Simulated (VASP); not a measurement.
A convergence study with VASP on AlN (zinc blende): a few settings are varied, all else stays as given below, so the limit is that of these other settings. The cell's lengths are 1 % over those of the tabulated start and one atom is moved, so it is off equilibrium.

```
AlN
1.0
    0.00000     2.21190     2.21190
    2.21190     0.00000     2.21190
    2.21190     2.21190     0.00000
Al N
1 1
Direct
  0.00000   0.00000   0.00000
  0.23630   0.26370   0.26370
```

These are LDA (Ceperley-Alder, Perdew-Zunger), VASP's LDA PAW potentials (set 64) (plane waves; VASP) values and carry that method's errors. The last row used: LREAL = Auto, 700 eV cut-off, 8×8×8 Γ-centred mesh, Gaussian smearing of 0.050 eV, potentials Al N.

Gaps are read on the run's mesh, which can miss a band edge.

| setting | E (eV/atom) | pressure (GPa) | gap on the mesh (eV) | plane waves |
|---|---|---|---|---|
| ENCUT = 400, LREAL = .FALSE., PREC = Normal | ___ | ___ | 3.054 | 411 |
| ENCUT = 500, LREAL = .FALSE., PREC = Normal | -8.1580 | -9.73 | 3.049 | 568 |
| ENCUT = 600, LREAL = .FALSE., PREC = Normal | -8.1582 | -9.74 | 3.049 | 740 |
| ENCUT = 700, LREAL = .FALSE., PREC = Normal | -8.1594 | -9.80 | 3.050 | 941 |
| ENCUT = 400, LREAL = .FALSE., PREC = Accurate | -8.1573 | -13.04 | 3.054 | 411 |
| ENCUT = 500, LREAL = .FALSE., PREC = Accurate | -8.1581 | -9.73 | 3.049 | 568 |
| ENCUT = 600, LREAL = .FALSE., PREC = Accurate | -8.1582 | -9.74 | 3.049 | 740 |
| ENCUT = 400, LREAL = Auto, PREC = Normal | -8.1583 | -13.03 | 3.054 | 411 |
| ENCUT = 500, LREAL = Auto, PREC = Normal | -8.1578 | -9.69 | 3.049 | 568 |
| ENCUT = 600, LREAL = Auto, PREC = Normal | -8.1581 | -9.37 | 3.049 | 740 |
| ENCUT = 700, LREAL = Auto, PREC = Normal | -8.1594 | -9.85 | 3.050 | 941 |
| ENCUT = 400, LREAL = Auto, PREC = Accurate | -8.1576 | -13.03 | 3.054 | 411 |
| ENCUT = 500, LREAL = Auto, PREC = Accurate | -8.1581 | -9.68 | 3.049 | 568 |
| ENCUT = 600, LREAL = Auto, PREC = Accurate | -8.1583 | -9.74 | 3.049 | 740 |
| ENCUT = 700, LREAL = Auto, PREC = Accurate | -8.1595 | -9.83 | 3.050 | 941 |

Fill in the missing entries.

- ENCUT = 400, LREAL = .FALSE., PREC = Normal, E (eV/atom): -8.1579
- ENCUT = 400, LREAL = .FALSE., PREC = Normal, pressure (GPa): -13.00

Left out are rungs that failed or repeat a setting and relaxations that didn't move; long series are thinned to 24 rows.

The compound is AlN in the zinc blende structure, a metastable form; wurtzite is the usual one. The cell was not relaxed at this level, it is distorted from the ideal structure.
